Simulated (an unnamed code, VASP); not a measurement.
**WSe2 (bilayer of 2H-WSe2 monolayer): VASP beside the unnamed code**

Wanted: the spread between two codes on one cell, functional and k mesh.

Calculated with the unnamed code; plane waves, with VASP 6.6.1 beside it; band structure at PBE with D3(BJ) and single point at PBE with D3(BJ).

## (1) The structure

The cell holds 6 atoms: 2 W and 4 Se. Its edges and angles: a = 3.279 Å, b = 3.279 Å, c = 26.841 Å, α = 90.0°, β = 90.0°, γ = 120.0°. As first built, before any earlier steps moved the atoms: upper sheet turned by 180 degrees, shifted by (0.00, 0.00). Vacuum lies along c.

## (2) VASP: band structure, PBE with D3(BJ)

The same path points are solved in both programs, so levels can be compared one by one.

Lines of VASP's logs that name or quote its potential files are left out.

INCAR reads:

```
SYSTEM = WSe2
PREC = Normal
ENCUT = 350
EDIFF = 1E-06
NELM = 120
ISMEAR = 0
SIGMA = 0.03
LREAL = .FALSE.
ALGO = Fast
GGA = PE
IVDW = 12
NBANDS = 24
LASPH = .TRUE.
LORBIT = 11
LWAVE = .FALSE.
LCHARG = .FALSE.
KPAR = 4
IDIPOL = 3
LDIPOL = .TRUE.
DIPOL = 0.5 0.5 0.5
LVHAR = .TRUE.
LVACPOTAV = .TRUE.
NEDOS = 1500
```

POSCAR reads:

```
WSe2
1.0
    3.2786754165      0.0000000000      0.0000000000
   -1.6393377083      2.8394162015      0.0000000000
    0.0000000000      0.0000000000     26.8410221296
W Se
2 4
Direct
    0.3333333300      0.6666666700      0.3806362543
    0.6666666700      0.3333333300      0.6193637457
    0.6666666700      0.3333333300      0.3178981158
    0.6666666700      0.3333333300      0.4433634617
    0.3333333300      0.6666666700      0.5566365383
    0.3333333300      0.6666666700      0.6821018842
```

KPOINTS reads:

```
Automatic mesh
0
Gamma
12 12 1
0 0 0
```

KPOINTS_OPT reads:

```
Line mode
14
Line-mode
Reciprocal
  0.00000000   0.00000000   0.00000000 GAMMA
  0.50000000   0.00000000   0.00000000 M

  0.50000000   0.00000000   0.00000000 M
  0.33333333   0.33333333   0.00000000 K

  0.33333333   0.33333333   0.00000000 K
  0.00000000   0.00000000   0.00000000 GAMMA
```

The projector-augmented-wave data sets are W and Se (PBE family, release 64).

Launch:

```sh
mpirun -np 4 vasp_std
```

Numbers of over 12 decimals in the logs are rounded to 6 here.

Output:

```text
[banner, memory and clock lines left out]
running    4 mpi-ranks, on    1 nodes
 distrk:  each k-point on    1 cores,    4 groups
 distr:  one band on    1 cores,    1 groups

 POSCAR found type information on POSCAR W Se
 POSCAR found :  2 types and       6 ions
 LDA part: xc-table for (Slater+PW92), standard interpolation
 POSCAR, INCAR and KPOINTS ok, starting setup
 FFT: planning ... GRIDC
 FFT: planning ... GRID_SOFT
 FFT: planning ... GRID
 WAVECAR not read
 entering main loop
       N       E                     dE             d eps       ncg     rms          rms(c)
DAV:   1     0.209157303151E+03    0.20916E+03   -0.11205E+04   928   0.873E+02
DAV:   2    -0.232589749968E+02   -0.23242E+03   -0.22582E+03  1352   0.204E+02
DAV:   3    -0.447787243650E+02   -0.21520E+02   -0.21383E+02  1184   0.703E+01
DAV:   4    -0.452864946926E+02   -0.50777E+00   -0.50526E+00  1296   0.123E+01
DAV:   5    -0.452988307773E+02   -0.12336E-01   -0.12328E-01  1176   0.178E+00    0.318E+01
RMM:   6    -0.436114568365E+02    0.16874E+01   -0.67844E+00  1008   0.104E+01    0.116E+01
RMM:   7    -0.432632326134E+02    0.34822E+00   -0.14854E+00   972   0.616E+00    0.704E+00
RMM:   8    -0.432631042109E+02    0.12840E-03   -0.66849E-01  1040   0.386E+00    0.169E+00
RMM:   9    -0.432615222489E+02    0.15820E-02   -0.14381E-01  1128   0.216E+00    0.118E+00
RMM:  10    -0.432591665156E+02    0.23557E-02   -0.25785E-02  1167   0.671E-01    0.126E+00
RMM:  11    -0.432588668312E+02    0.29968E-03   -0.77433E-03  1195   0.353E-01    0.498E-01
RMM:  12    -0.432589077311E+02   -0.40900E-04   -0.16740E-03  1251   0.168E-01    0.266E-01
RMM:  13    -0.432589055062E+02    0.22250E-05   -0.45844E-04  1204   0.929E-02    0.137E-01
RMM:  14    -0.432590237715E+02   -0.11827E-03   -0.21737E-04  1228   0.567E-02    0.188E-02
RMM:  15    -0.432591417014E+02   -0.11793E-03   -0.41920E-05  1199   0.296E-02    0.512E-02
RMM:  16    -0.432592008015E+02   -0.59100E-04   -0.16708E-05  1170   0.159E-02    0.287E-02
RMM:  17    -0.432592328519E+02   -0.32050E-04   -0.71784E-06   933   0.940E-03    0.254E-02
RMM:  18    -0.432592536767E+02   -0.20825E-04   -0.29081E-06   835   0.666E-03    0.575E-03
RMM:  19    -0.432592605122E+02   -0.68355E-05   -0.25790E-06   799   0.537E-03    0.381E-03
RMM:  20    -0.432592684559E+02   -0.79436E-05   -0.46816E-07   680   0.299E-03    0.601E-03
RMM:  21    -0.432592770657E+02   -0.86098E-05   -0.57082E-07   634   0.219E-03    0.345E-03
RMM:  22    -0.432592784872E+02   -0.14215E-05   -0.11401E-07   436   0.152E-03    0.210E-03
RMM:  23    -0.432592799311E+02   -0.14440E-05   -0.14764E-07   478   0.158E-03    0.311E-04
RMM:  24    -0.432592800075E+02   -0.76348E-07   -0.38863E-08   329   0.130E-03
|                                                                             |
|           W    W    AA    RRRRR   N    N  II  N    N   GGGG   !!!           |
|           W    W   A  A   R    R  NN   N  II  NN   N  G    G  !!!           |
|           W    W  A    A  R    R  N N  N  II  N N  N  G       !!!           |
|           W WW W  AAAAAA  RRRRR   N  N N  II  N  N N  G  GGG   !            |
|           WW  WW  A    A  R   R   N   NN  II  N   NN  G    G                |
|           W    W  A    A  R    R  N    N  II  N    N   GGGG   !!!           |
|                                                                             |
|     Did not find any points to average over, which means that no vacuum     |
|     field-free region was found. Please increase the size of  your cell     |
|     in the dimension of the dipole correction to obtain accurate            |
|     workfunction values.                                                    |
|                                                                             |

   1 F= -.45686255E+02 E0= -.45686255E+02  d E =-.336578E-12
 Start KPOINTS_OPT (optional k-point list driver)
k-point batch [1-19\42]
       N       E                     dE             ncg
DAV:   1     0.104592424599E+04   -0.10989E+05      912
DAV:   2    -0.326792540525E+04   -0.43138E+04     1408
DAV:   3    -0.368165023582E+04   -0.41372E+03     1160
DAV:   4    -0.369267563681E+04   -0.11025E+02     1360
DAV:   5    -0.369290381822E+04   -0.22818E+00     1136
DAV:   6    -0.369291489708E+04   -0.11079E-01     1440
DAV:   7    -0.369291520888E+04   -0.31181E-03     1192
DAV:   8    -0.369291521344E+04   -0.45583E-05     1064
DAV:   9    -0.369291521375E+04   -0.30447E-06      816
[...]
k-point batch [39-42\42]
       N       E                     dE             ncg
DAV:   1     0.140844213474E+05    0.73154E+02      192
DAV:   2     0.132408303375E+05   -0.84359E+03      280
DAV:   3     0.131331040650E+05   -0.10773E+03      264
DAV:   4     0.131293667338E+05   -0.37373E+01      272
DAV:   5     0.131292363832E+05   -0.13035E+00      272
DAV:   6     0.131292316828E+05   -0.47005E-02      288
DAV:   7     0.131292314929E+05   -0.18989E-03      304
DAV:   8     0.131292314906E+05   -0.22814E-05      256
DAV:   9     0.131292314905E+05   -0.10410E-06      184
```

OUTCAR, selected parts (step 2):

```text
ion  position               nearest neighbor table
   1  0.333  0.667  0.381-   4 2.53   4 2.53   4 2.53   3 2.53   3 2.53   3 2.53
   2  0.667  0.333  0.619-   5 2.53   5 2.53   5 2.53   6 2.53   6 2.53   6 2.53
   3  0.667  0.333  0.318-   1 2.53   1 2.53   1 2.53
   4  0.667  0.333  0.443-   1 2.53   1 2.53   1 2.53
   5  0.333  0.667  0.557-   2 2.53   2 2.53   2 2.53
   6  0.333  0.667  0.682-   2 2.53   2 2.53   2 2.53

  LATTYP: Found a hexagonal cell.
 ALAT       =     3.2786754165
 C/A-ratio  =     8.1865444791

 Subroutine GETGRP returns: Found 12 space group operations
 (whereof 12 operations were pure point group operations)

The static configuration has the point symmetry D_3d.

 Found     19 irreducible k-points:

   k-points           NKPTS =     19   k-points in BZ     NKDIM =     19   number of bands    NBANDS=     24

   dimension x,y,z NGX =    16 NGY =   16 NGZ =  126
   dimension x,y,z NGXF=    32 NGYF=   32 NGZF=  252

   ENCUT  =  350.0 eV  25.72 Ry    5.07 a.u.   5.00  5.00 40.94*2*pi/ulx,y,z

   NELECT =      36.0000    total number of electrons

 k-points in reciprocal lattice and weights: Automatic mesh
   0.00000000  0.00000000  0.00000000       0.007
   0.08333333  0.00000000  0.00000000       0.042
   0.16666667  0.00000000  0.00000000       0.042
   0.25000000  0.00000000  0.00000000       0.042
   0.33333333  0.00000000  0.00000000       0.042
   0.41666667  0.00000000  0.00000000       0.042
   0.50000000  0.00000000  0.00000000       0.021
   0.08333333  0.08333333  0.00000000       0.042
   0.16666667  0.08333333  0.00000000       0.083
[...]
0.33333333  0.25000000  0.00000000       0.083
   0.33333333  0.33333333  0.00000000       0.014

 dipolmoment           0.000000      0.000000      0.000000 electrons x Angstroem

 average (electrostatic) potential at core
       1 -45.8927       2 -45.8927       3 -58.4177       4 -58.4399       5 -58.4399
       6 -58.4177

 E-fermi :   0.0969

 k-point     1 :       0.0000    0.0000    0.0000
  band No.  band energies     occupation
    ...
     14      -1.3457      2.00000
     15      -1.3121      2.00000
     16      -1.3121      2.00000
     17      -0.7757      2.00000
     18      -0.0361      2.00000
     19       2.8053      0.00000
     20       2.8078      0.00000
     21       2.8603      0.00000
     22       2.9113      0.00000
     23       2.9637      0.00000
    ...

 k-point     2 :       0.0833    0.0000    0.0000
  band No.  band energies     occupation
    ...
     14      -1.4902      2.00000
     15      -1.3692      2.00000
     16      -1.2137      2.00000
     17      -0.7710      2.00000
     18      -0.1606      2.00000
     19       2.5502      0.00000
     20       2.5898      0.00000
     21       2.6083      0.00000
     22       2.6719      0.00000
     23       2.7663      0.00000
    ...

 k-point     3 :       0.1667    0.0000    0.0000
  band No.  band energies     occupation
    ...
     14      -1.9069      2.00000
     15      -1.6294      2.00000
     16      -1.3071      2.00000
     17      -0.8602      2.00000
     18      -0.5887      2.00000
     19       1.8574      0.00000
     20       2.1362      0.00000
     21       2.3677      0.00000
     22       2.4562      0.00000
     23       2.6215      0.00000
    ...

 Edisp (eV)   -2.42698

  Total      -0.14960    -0.14960    -0.18177     0.00000    -0.00000    -0.00000
  in kB      -0.95919    -0.95919    -1.16549     0.00000    -0.00000    -0.00000
  external pressure =       -1.03 kB  Pullay stress =        0.00 kB

  energy-cutoff  :      350.00
  volume of cell :      249.88
      direct lattice vectors                 reciprocal lattice vectors
     3.278675417  0.000000000  0.000000000     0.305001219  0.176092536  0.000000000
    -1.639337708  2.839416202  0.000000000     0.000000000  0.352185072  0.000000000
     0.000000000  0.000000000 26.841022130     0.000000000  0.000000000  0.037256405

 POSITION                                       TOTAL-FORCE (eV/Angst)
 -----------------------------------------------------------------------------------
     -0.00000      1.89294     10.21667         0.000000      0.000000      0.005364
      1.63934      0.94647     16.62436         0.000000     -0.000000     -0.005364
      1.63934      0.94647      8.53271        -0.000000      0.000000      0.002181
      1.63934      0.94647     11.90033        -0.000000      0.000000     -0.004212
     -0.00000      1.89294     14.94069         0.000000      0.000000      0.004212
     -0.00000      1.89294     18.30831        -0.000000     -0.000000     -0.002181
 -----------------------------------------------------------------------------------
    total drift:                                0.000000     -0.000000      0.000000

  FREE ENERGIE OF THE ION-ELECTRON SYSTEM (eV)
  ---------------------------------------------------
  free  energy   TOTEN  =       -45.6862551776 eV

  energy  without entropy=      -45.6862551776  energy(sigma->0) =      -45.68625518

 vacuum level on the upper side and lower side of the slab         4.903         4.903

 total charge
# of ion       s       p       d       tot
------------------------------------------
    1        0.538   0.624   4.204   5.366
    2        0.538   0.624   4.204   5.366
    3        1.475   2.352   0.068   3.895
    4        1.477   2.349   0.071   3.898
    5        1.477   2.349   0.071   3.898
    6        1.475   2.352   0.068   3.895
--------------------------------------------------
tot          6.982  10.650   8.685  26.317

[... 3 further parts left out ...]
```

This run has no spin polarisation, although W can carry a moment. The data set W keeps the semicore shell frozen, which is cheaper and a little less accurate.

(Part 1 of 2 ends here.)

[Lines on the potential files, build, host, timing and source positions are cut from VASP's logs without a mark.]

[Logs are printed without paths, hosts, clocks, repeated set-up lines and the standing remarks that a program may print on its own settings, such as how far it seeks lower states.]

[Hosts, paths, dates, database ids (printed as entryN), source tags and the programs' standing remarks are cut or masked in the printed files.]
